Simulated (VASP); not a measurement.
## Sc (space group Fm-3m): computed properties

All values below come from r2SCAN+rVV10, VASP's PBE PAW potentials (set 64) (plane waves; VASP 6.6.1).

- space group: Fm-3m (225)
- cell: a = 4.6344 Å, b = 4.6344 Å, c = 4.6344 Å, α = 90.00°, β = 90.00°, γ = 90.00°
- volume per atom: 24.88 Å³/atom
- band gap (over mesh and band path): none (metal, semimetal or under 0.01 eV)
- density: 3.00 g/cm³

```xyz
1
Lattice="0.0000 2.3172 2.3172 2.3172 0.0000 2.3172 2.3172 2.3172 0.0000" Properties=species:S:1:pos:R:3 pbc="T T T"
Sc     0.0000     0.0000     0.0000
```

The structure comes from a measured Sc entry (Fm-3m) of the Crystallography Open Database, whose conditions weren't checked. It was relaxed first, which changed the volume by +8 %. Symmetry was kept, so distortions that lower it aren't found.
